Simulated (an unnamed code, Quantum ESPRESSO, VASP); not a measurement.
P (P1, 4 atoms in the cell) computed with different codes at matched settings

Self-consistent single point, at a second geometry (lattice scaled by 0.98). First geometry:

```xyz
4
Lattice="1.6550 -5.2400 0.0000 1.6550 5.2400 0.0000 0.0000 0.0000 4.3800" Properties=species:S:1:pos:R:3 pbc="T T T"
P      1.6511     4.1904     4.0201
P      1.6508     1.0751     1.8010
P      1.6295    -1.0735     2.5628
P      1.6886    -4.1919     0.3761
```

Shared settings, as the unnamed code writes them: kpoints.mp_grid.grid = 5 5 4; scf.occupations.method = fermi_dirac; scf.occupations.width = 0.0015 Ry. Potentials and cutoffs stand in the table.

```json
[
 {"code": "VASP", "model": "PBE, VASP's PBE PAW potentials (set 64)", "ΔF from the first geometry (meV/atom)": "43.8", "pressure (GPa)": "9.01", "largest force (eV/Å)": "1.414", "gap on the mesh (eV)": "0.185", "cutoff": "300 eV"},
 {"code": "Quantum ESPRESSO", "model": "PBE, SSSP 1.1.2 efficiency (PBE) pseudopotentials", "ΔF from the first geometry (meV/atom)": "46.5", "pressure (GPa)": "9.81", "largest force (eV/Å)": "1.482", "gap on the mesh (eV)": "0.191", "cutoff": "40 Ry"},
 {"code": "unnamed code", "model": "PBE, default PAW files", "ΔF from the first geometry (meV/atom)": "45.4", "pressure (GPa)": "9.64", "largest force (eV/Å)": "1.458", "gap on the mesh (eV)": "0.193", "cutoff": "default"}
]
```

Size of the force on each atom (eV/Å): Sizes of forces hide their directions.

```json
[
 {"code": "VASP", "P1": "0.950", "P2": "1.269", "P3": "0.790", "P4": "1.414"},
 {"code": "Quantum ESPRESSO", "P1": "1.016", "P2": "1.331", "P3": "0.845", "P4": "1.482"},
 {"code": "unnamed code", "P1": "0.995", "P2": "1.307", "P3": "0.825", "P4": "1.458"}
]
```

Gaps are read on the mesh.

The spread over the programs that give each value: ΔF from the first geometry within 2.7 meV/atom; pressure within 0.80 GPa; largest force within 0.068 eV/Å; gap on the mesh within 0.008 eV.

The unnamed code's pressure is given at a fixed set of plane waves, as the other plane-wave codes print theirs.

VASP's run is marked for a possible Pulay error in its stress at this cutoff; no cutoff test was made.

The starting cell has typed, rounded lattice constants, without a prior relaxation at this level. Its atoms were displaced at random from the sites of space group no. 64. For this run, on top of that: lattice scaled by 0.98.

Left out of this page: ABINIT, GPAW, CP2K, Elk and SIESTA (not drawn, or without a comparable value).

Keys are those of the unnamed code.
